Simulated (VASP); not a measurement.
Computed with PBE GGA, VASP's PBE PAW potentials (set 64) (plane waves; VASP).

The input files of a VASP run:

**POSCAR**
```
SrTe
1.0
  0.0000000000   3.3255110000   3.2637250000
  3.3835050000   0.0000000000   3.2637250000
  3.3835050000   3.3255110000   0.0000000000
Sr Te
1 1
direct
  0.0000000000   0.0000000000   0.0000000000
  0.4872080000   0.5127920000   0.5127920000
```

### KPOINTS
```
Automatic mesh
0
G
 6 6 6
```

### INCAR
```
SYSTEM = SrTe
PREC = Accurate; ENCUT = 400; LREAL = .FALSE.
LASPH = .TRUE.
EDIFF = 1E-6; NELM = 100; ALGO = Normal
LMAXMIX = 4
ISMEAR = 0; SIGMA = 0.05
GGA = PE
ISIF = 2
LWAVE = .FALSE.; LCHARG = .FALSE.
```

POTCAR, in this order: Sr_sv Te (PBE.64 set). Program: vasp_std.

The resulting files:

File OSZICAR:
```
       N       E                     dE             d eps       ncg     rms          rms(c)
DAV:   1     0.611595240886E+02    0.61160E+02   -0.60705E+03  1104   0.940E+02
DAV:   2    -0.450941645101E+01   -0.65669E+02   -0.62177E+02  1332   0.186E+02
DAV:   3    -0.815834308419E+01   -0.36489E+01   -0.36305E+01  1548   0.402E+01
DAV:   4    -0.833010729058E+01   -0.17176E+00   -0.17163E+00  1712   0.822E+00
DAV:   5    -0.833203376036E+01   -0.19265E-02   -0.19264E-02  1488   0.926E-01    0.156E+01
DAV:   6    -0.823459918672E+01    0.97435E-01   -0.18786E-01  1396   0.253E+00    0.942E+00
DAV:   7    -0.823796226898E+01   -0.33631E-02   -0.21470E-01  1480   0.306E+00    0.904E-01
DAV:   8    -0.823733192469E+01    0.63034E-03   -0.26311E-02  1384   0.813E-01    0.284E-01
DAV:   9    -0.823759709619E+01   -0.26517E-03   -0.90217E-04  1464   0.245E-01    0.885E-02
DAV:  10    -0.823777585455E+01   -0.17876E-03   -0.14560E-04  1392   0.841E-02    0.211E-02
DAV:  11    -0.823780143854E+01   -0.25584E-04   -0.29639E-05  1432   0.373E-02    0.256E-02
DAV:  12    -0.823780193429E+01   -0.49575E-06   -0.18050E-06  1476   0.784E-03
   1 F= -.82378019E+01 E0= -.82378019E+01  d E =-.211680E-13
```

**OUTCAR**
```
------------------------ aborting loop because EDIFF is reached ----------------------------------------
  FORCE on cell =-STRESS in cart. coord.  units (eV):
  Direction    XX          YY          ZZ          XY          YZ          ZX
  --------------------------------------------------------------------------------------
  Total        0.0969661      0.5168132      1.2301029      0.0000000      0.0000000      0.0000000
  in kB        2.1152493     11.2739324     26.8338674      0.0000000      0.0000000      0.0000000
  external PRESSURE =      13.4076830 kB  Pullay stress =       0.0000000 kB
  volume of cell :       73.45
      direct lattice vectors                 reciprocal lattice vectors
     0.000000000  3.325511000  3.263725000    -0.147775753  0.150352833  0.153199182
     3.383505000  0.000000000  3.263725000     0.147775753 -0.150352833  0.153199182
     3.383505000  3.325511000  0.000000000     0.147775753  0.150352833 -0.153199182
 POSITION                                       TOTAL-FORCE (eV/Angst)
 -----------------------------------------------------------------------------------
      0.00000      0.00000      0.00000         0.175681      0.000000      0.000000
      3.47007      3.32551      3.26372        -0.175681      0.000000      0.000000
 -----------------------------------------------------------------------------------
    total drift:                               -0.000060      0.000000     -0.000000
  FREE ENERGIE OF THE ION-ELECTRON SYSTEM (eV)
  ---------------------------------------------------
  free  energy   TOTEN  =        -8.2378019343 eV

  energy  without entropy=       -8.2378019343  energy(sigma->0) =       -8.23780193
```
(Selected blocks of OUTCAR.)

The compound is SrTe in the rock salt structure. The cell was not relaxed at this level, atoms are displaced from their ideal sites.
